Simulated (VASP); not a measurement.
These are PBE GGA with D3 dispersion (Becke-Johnson damping), VASP's PBE PAW potentials (set 64) (plane waves; VASP 6.6.1) values and carry that method's errors.

The input files of a VASP run:

**POSCAR**
```
Bi slab of MoTe2/Bi
1
    9.3130440000     0.0000000000     0.0000000000
   -4.6565220000     8.0653330000     0.0000000000
    0.0000000000     0.0000000000    20.5504800000
Bi
16
Direct
  1.0000000000   0.0000000000   0.3666582913
  0.1666670000   0.3333330000   0.4431633174
  0.3333330000   0.1666670000   0.5568366826
  1.0000000000   1.0000000000   0.6333417087
  1.0000000000   0.5000000000   0.3666582913
  0.1666670000   0.8333330000   0.4431633174
  0.3333330000   0.6666670000   0.5568366826
  1.0000000000   0.5000000000   0.6333417087
  0.5000000000   0.0000000000   0.3666582913
  0.6666670000   0.3333330000   0.4431633174
  0.8333330000   0.1666670000   0.5568366826
  0.5000000000   0.0000000000   0.6333417087
  0.5000000000   0.5000000000   0.3666582913
  0.6666670000   0.8333330000   0.4431633174
  0.8333330000   0.6666670000   0.5568366826
  0.5000000000   0.5000000000   0.6333417087
```

**KPOINTS**
```
Automatic mesh
0
Gamma
3 3 1
0 0 0
```

**INCAR**
```
SYSTEM = Bi slab of MoTe2/Bi
PREC = Normal
ENCUT = 350
EDIFF = 1E-6
NELM = 100
ALGO = Normal
LREAL = Auto
LASPH = .TRUE.
ISMEAR = 1
SIGMA = 0.1
GGA = PE
IVDW = 12
LMAXMIX = 4
LWAVE = .FALSE.
LCHARG = .FALSE.
NELMIN = 4
LDIPOL = .TRUE.
IDIPOL = 3
DIPOL = 0.5 0.5 0.5
SYMPREC = 1E-4
LVHAR = .TRUE.
LORBIT = 11
```

POTCAR, in this order: Bi (PBE.64 set). Program: vasp_std. Read from the step before: WAVECAR.

Output

OSZICAR:
```
       N       E                     dE             d eps       ncg     rms          rms(c)
DAV:   1    -0.602757494180E+02   -0.60276E+02   -0.34670E-05   337   0.141E-02    0.645E-03
DAV:   2    -0.602757458078E+02    0.36102E-05   -0.20114E-05   280   0.120E-02    0.322E-03
DAV:   3    -0.602757461434E+02   -0.33557E-06   -0.18971E-06   222   0.401E-03    0.137E-03
DAV:   4    -0.602757463611E+02   -0.21773E-06   -0.29224E-07   198   0.202E-03
   1 F= -.65038521E+02 E0= -.65037778E+02  d E =-.222940E-02
```

**OUTCAR**
```
------------------------ aborting loop because EDIFF is reached ----------------------------------------
 Edisp (eV)   -4.76277
  FORCE on cell =-STRESS in cart. coord.  units (eV):
  Direction    XX          YY          ZZ          XY          YZ          ZX
  --------------------------------------------------------------------------------------
  Total     -12.96918   -12.96918    -0.67203     0.00000     0.00000    -0.00000
  in kB     -13.46130   -13.46130    -0.69753     0.00000     0.00000    -0.00000
  external pressure =       -9.21 kB  Pullay stress =        0.00 kB
  volume of cell :     1543.60
      direct lattice vectors                 reciprocal lattice vectors
     9.313044000  0.000000000  0.000000000     0.107376278  0.061993721  0.000000000
    -4.656522000  8.065333000  0.000000000     0.000000000  0.123987441  0.000000000
     0.000000000  0.000000000 20.550480000     0.000000000  0.000000000  0.048660664
 POSITION                                       TOTAL-FORCE (eV/Angst)
 -----------------------------------------------------------------------------------
      0.00000      0.00000      7.53500        -0.000000     -0.000000      0.023435
      0.00000      2.68844      9.10722         0.000000      0.000000     -0.014022
      2.32826      1.34422     11.44326        -0.000000     -0.000000      0.014022
      0.00000      0.00000     13.01548         0.000000     -0.000000     -0.023435
     -2.32826      4.03267      7.53500        -0.000000     -0.000000      0.023435
     -2.32826      6.72111      9.10722        -0.000000      0.000000     -0.014022
     -0.00000      5.37689     11.44326         0.000000      0.000000      0.014022
     -2.32826      4.03267     13.01548         0.000000     -0.000000     -0.023435
      4.65652      0.00000      7.53500        -0.000000     -0.000000      0.023435
      4.65653      2.68844      9.10722        -0.000000      0.000000     -0.014022
      6.98478      1.34422     11.44326         0.000000     -0.000000      0.014022
      4.65652      0.00000     13.01548        -0.000000     -0.000000     -0.023435
      2.32826      4.03267      7.53500        -0.000000     -0.000000      0.023435
      2.32827      6.72111      9.10722        -0.000000      0.000000     -0.014022
      4.65652      5.37689     11.44326         0.000000     -0.000000      0.014022
      2.32826      4.03267     13.01548         0.000000     -0.000000     -0.023435
 -----------------------------------------------------------------------------------
    total drift:                                0.000000      0.000000      0.000000
  FREE ENERGIE OF THE ION-ELECTRON SYSTEM (eV)
  ---------------------------------------------------
  free  energy   TOTEN  =       -65.0385212515 eV

  energy  without entropy=      -65.0362918520  energy(sigma->0) =      -65.03777812

 total charge

# of ion       s       p       d       tot
------------------------------------------
    1        1.736   1.882   0.042   3.660
    2        1.738   1.885   0.066   3.689
    3        1.738   1.885   0.066   3.689
    4        1.736   1.882   0.042   3.660
    5        1.736   1.882   0.042   3.660
    6        1.738   1.885   0.066   3.689
    7        1.738   1.885   0.066   3.689
    8        1.736   1.882   0.042   3.660
    9        1.736   1.882   0.042   3.660
   10        1.738   1.885   0.066   3.689
   11        1.738   1.885   0.066   3.689
   12        1.736   1.882   0.042   3.660
   13        1.736   1.882   0.042   3.660
   14        1.738   1.885   0.066   3.689
   15        1.738   1.885   0.066   3.689
   16        1.736   1.882   0.042   3.660
--------------------------------------------------
tot         27.791  30.140   0.858  58.790
```
(Selected blocks of OUTCAR.)

**OUTCAR**
```
 val. band max:       -1.0530651892   @ k =   0.0000   0.0000   0.0000

 cond. band min:      -0.2687072029   @ k =   0.3333  -0.0000   0.0000


 Fermi energy:        -1.0455383346

 k-point     1 :       0.0000    0.0000    0.0000
  band No.  band energies     occupation
      1     -13.1763      2.00000
      2     -12.5516      2.00000
      3     -11.7387      2.00000
      4     -11.7387      2.00000
      5     -11.7387      2.00000
      6     -11.6510      2.00000
      7     -11.6510      2.00000
      8     -11.6510      2.00000
      9     -10.7313      2.00000
     10     -10.7313      2.00000
     11     -10.7313      2.00000
     12     -10.2822      2.00000
     13     -10.2822      2.00000
     14     -10.2821      2.00000
     15      -9.7611      2.00000
     16      -8.6989      2.00000
     17      -4.4310      2.00000
     18      -4.4310      2.00000
     19      -4.4310      2.00000
     20      -3.1236      2.00000
     21      -3.1236      2.00000
     22      -3.1236      2.00000
     23      -3.0188      2.00000
     24      -3.0188      2.00000
     25      -3.0188      2.00000
     26      -2.7188      2.00000
     27      -2.7188      2.00000
     28      -2.7188      2.00000
     29      -2.2328      2.00000
     30      -2.2328      2.00000
     31      -2.2328      2.00000
     32      -1.7570      2.00000
     33      -1.7570      2.00000
     34      -1.7570      2.00000
     35      -1.7452      2.00000
     36      -1.7442      2.00000
     37      -1.7442      2.00000
     38      -1.4161      2.00000
     39      -1.4160      2.00000
     40      -1.0668      1.35069
     41      -1.0531      1.12700
     42      -0.1744     -0.00000
     43      -0.1744     -0.00000
     44      -0.1744     -0.00000
     45       0.5972     -0.00000
     46       0.5973     -0.00000
     47       0.7316     -0.00000
     48       1.0311      0.00000
     49       1.0311      0.00000

 k-point     2 :       0.3333   -0.0000    0.0000
...
```

Unless said otherwise, spin-orbit coupling is left out, though it shifts the bands of the heavy elements here.

The cell is a thin slab with vacuum, built from Bi (a7) and strained in the plane to fit MoTe2, so its energy and in-plane stress aren't those of a free Bi film. The band edges printed above don't bound a gap: bands 40 and 41 lie much closer together at Γ than the smearing width of 0.1 eV, which leaves both partly filled. This smearing and coarse mesh can't tell whether the slab is a metal or has a very small gap.
